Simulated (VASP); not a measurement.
Input:

```yaml
crystal:
  lattice:
    - [3.56155, 0.00000, 0.00000]
    - [-1.78077, 3.08439, 0.00000]
    - [0.00000, 0.00000, 14.84723]
  atoms:
    - { symbol: Te, position: [0.33333, 0.66667, 0.87082] }
    - { symbol: Te, position: [0.66667, 0.33333, 0.12918] }
    - { symbol: Te, position: [0.66667, 0.33333, 0.37082] }
    - { symbol: Te, position: [0.33333, 0.66667, 0.62918] }
    - { symbol: W, position: [0.33333, 0.66667, 0.25000] }
    - { symbol: W, position: [0.66667, 0.33333, 0.75000] }
```

Level of theory: LDA (Ceperley-Alder, Perdew-Zunger), VASP's LDA PAW potentials (set 64) (plane waves; VASP 6.6.1). Numerical set-up: 300 eV cut-off, 5×5×2 Γ-centred mesh, Gaussian smearing of 0.010 eV, potentials Te W_sv.

At this cut-off the stress carries a Pulay error, which pulls relaxed volumes low.

Question: Give the stress tensor in GPa (positive for a compressed cell).

Answer: 
```
-4.53   0.00   0.00
 0.00  -4.53   0.00
 0.00   0.00  -3.51
```
The pressure is its mean diagonal, -4.19 GPa.

The structure comes from a computed database's Te2W entry (P6_3/mmc); how it stands against other phases isn't given here. The cell was not relaxed at this level.
